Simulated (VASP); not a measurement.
OSZICAR of a VASP run on VN (rock salt):

**OSZICAR**
```
       N       E                     dE             d eps       ncg     rms          rms(c)
DAV:   1     0.164665713168E+03    0.16467E+03   -0.11180E+04  3120   0.179E+03
DAV:   2    -0.172254654345E+02   -0.18189E+03   -0.17582E+03  3370   0.461E+02
DAV:   3    -0.256249187207E+02   -0.83995E+01   -0.83062E+01  3358   0.104E+02
DAV:   4    -0.257521090612E+02   -0.12719E+00   -0.12702E+00  3605   0.120E+01
DAV:   5    -0.257536577335E+02   -0.15487E-02   -0.15483E-02  3439   0.120E+00    0.329E+01
DAV:   6    -0.215953224107E+02    0.41583E+01   -0.31114E+01  4027   0.747E+01    0.936E+00
DAV:   7    -0.207064799646E+02    0.88884E+00   -0.74326E+00  3652   0.358E+01    0.106E+01
DAV:   8    -0.206201665956E+02    0.86313E-01   -0.10250E+00  3311   0.157E+01    0.259E+00
DAV:   9    -0.205640181187E+02    0.56148E-01   -0.14769E-01  3587   0.609E+00    0.389E-01
DAV:  10    -0.205637172691E+02    0.30085E-03   -0.85864E-03  3225   0.115E+00    0.304E-01
DAV:  11    -0.205634778858E+02    0.23938E-03   -0.60110E-04  3245   0.360E-01    0.415E-02
DAV:  12    -0.205634810017E+02   -0.31159E-05   -0.22730E-05  3170   0.577E-02    0.320E-02
DAV:  13    -0.205634787594E+02    0.22423E-05   -0.60548E-06  3223   0.349E-02    0.288E-03
DAV:  14    -0.205634787421E+02    0.17319E-07   -0.14161E-07  1560   0.428E-03
   1 F= -.20563479E+02 E0= -.20563045E+02  d E =-.205635E+02
```

Problem. Which electronic solver shows in the log?

Solution. It is blocked Davidson (ALGO = Normal, or the opening steps of other solvers). The INCAR had ALGO = Normal.

Problem. How was spin treated?

Solution. Without spin polarisation: there is no mag entry.

Problem. Can the final energy be trusted as converged?

Solution. The run converged. It stopped with EDIFF = 1E-6, NELM = 100, NSW = 40 and EDIFFG = -0.02 after 1 ionic step (PBEsol GGA, plane waves, VASP's PBE PAW potentials (set 64)).

The compound is VN in the rock salt structure, which distorts at low temperature. It was relaxed first. The run is not spin-polarised, so no magnetic state was tried. VASP warned that the highest band is occupied, so more bands are needed.
